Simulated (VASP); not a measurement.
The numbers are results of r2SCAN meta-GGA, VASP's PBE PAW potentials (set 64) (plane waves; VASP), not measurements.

Gaps are without spin-orbit coupling.

```yaml
volume_per_atom: 33.40 Å^3/atom
band gap (over mesh and band path): 0.99 eV
smallest direct gap (over mesh and band path): 0.99 eV
```

### Question
Which relaxed crystal gives these values?
A. Cd4Te3Se, Pmm2 (25)
B. SiO2, P4_2/mnm (136)
C. KI, Fm-3m (225)
D. MgSe, F-43m (216)

### Answer
A, Cd4Te3Se, Pmm2 (25)
